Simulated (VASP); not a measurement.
Method: HSEsol screened hybrid, VASP's PBE PAW potentials (set 64) (plane waves; VASP).

VASP input:

**KPOINTS_OPT**
```
named points and PBE's band edges
8
Reciprocal
  0.000000   0.000000   0.000000 1 ! GAMMA
 -0.500000  -0.500000   0.000000 1 ! X
  0.000000   0.000000   0.500000 1 ! L
 -0.500000  -0.250000   0.250000 1 ! W
 -0.375000   0.000000   0.375000 1 ! K
 -0.375000  -0.375000   0.250000 1 ! U
 -0.464290  -0.232140   0.267860 1 ! near an edge
 -0.464290  -0.464290   0.000000 1 ! near an edge
```

### INCAR
```
AEXX = 0.25
ALGO = Normal
EDIFF = 1E-6
ENCUT = 520
GGA = PS
HFSCREEN = 0.2
ISIF = 2
ISMEAR = 0
ISYM = 3
LASPH = .TRUE.
LCHARG = .FALSE.
LHFCALC = .TRUE.
LMAXMIX = 6
LREAL = .FALSE.
LWAVE = .FALSE.
NELM = 60
PREC = Accurate
PRECFOCK = Fast
SIGMA = 0.05
SYSTEM = HgS
```

KPOINTS:
```
Automatic
0
G
  6 6 6
```

File POSCAR:
```
HgS
1
    0.0000000000     3.0002722796     3.0002722796
    3.0002722796     0.0000000000     3.0002722796
    3.0002722796     3.0002722796     0.0000000000
Hg S
1 1
Direct
  0.0000000000   0.0000000000   0.0000000000
  0.2500000000   0.2500000000   0.2500000000
```

POTCAR, in this order: Hg S (PBE.64 set). Program: vasp_std. Read from the step before: WAVECAR.

Question: What will the output report for the number of irreducible k-points (NKPTS), largest plane-wave count, number of space-group operations, FFT grid (NGX, NGY, NGZ)?

Answer: 
```yaml
number of irreducible k-points (NKPTS): 16
largest_plane_wave_count: 1464
number_of_space_group_operations: 24
FFT grid (NGX, NGY, NGZ): 32 × 32 × 32
```

The compound is HgS in the zinc blende structure, metacinnabar; cinnabar is the stable form. The cell was relaxed with PBE first, which changed the volume by +8 % from the starting cell; it isn't HSEsol's equilibrium volume.
